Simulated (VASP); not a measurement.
A convergence study with VASP on TaS$_{2}$ (space group R3m): one setting is varied, all else stays as given below, so the limit is that of these other settings.

```yaml
crystal:
  lattice:
    - [1.66881, 0.96349, 6.32841]
    - [-1.66881, 0.96349, 6.32841]
    - [0.00000, -1.92698, 6.32841]
  atoms:
    - { symbol: Ta, position: [0.83325, 0.83325, 0.83325] }
    - { symbol: S, position: [0.41820, 0.41820, 0.41820] }
    - { symbol: S, position: [0.58156, 0.58156, 0.58156] }
```

Level of theory: PBE GGA, VASP's PBE PAW potentials (set 64) (plane waves; VASP 6.6.1). The tightest run used: 550 eV cut-off, 17×17×17 Γ-centred mesh, first-order Methfessel-Paxton smearing of 0.10 eV, potentials Ta_pv S.

| setting | E (eV/atom) | pressure (GPa) | irreducible k-points |
|---|---|---|---|
| 1×1×1 mesh | -4.8485 | 20.47 | 1 |
| 2×2×2 mesh | -7.4560 | 3.42 | 4 |
| 3×3×3 mesh | -7.7403 | 1.44 | 6 |
| 4×4×4 mesh | -7.6985 | 1.87 | 13 |
| 5×5×5 mesh | -7.7470 | 1.24 | 19 |
| 6×6×6 mesh | -7.7311 | 1.43 | 32 |
| 7×7×7 mesh | -7.7388 | 1.32 | 44 |
| 8×8×8 mesh | -7.7332 | 1.45 | 65 |

Question: These are the cheaper rows. Estimate the results at 17×17×17 mesh, and how far the last row shown lies from them.

Answer: 
```
quantity        tightest run  last row shown is off by
--------------  ------------  ------------------------
E (eV/atom)          -7.7366                    0.0034
pressure (GPa)          1.39                      0.06
```

Left out are rungs that failed or repeat a setting and relaxations that didn't move; long series are thinned to 24 rows.

The structure comes from a computed database's TaS2 entry (R3m); how it stands against other phases isn't given here. The cell was not relaxed at this level. The electron count is odd and the run is not spin-polarised, which forces a metal.
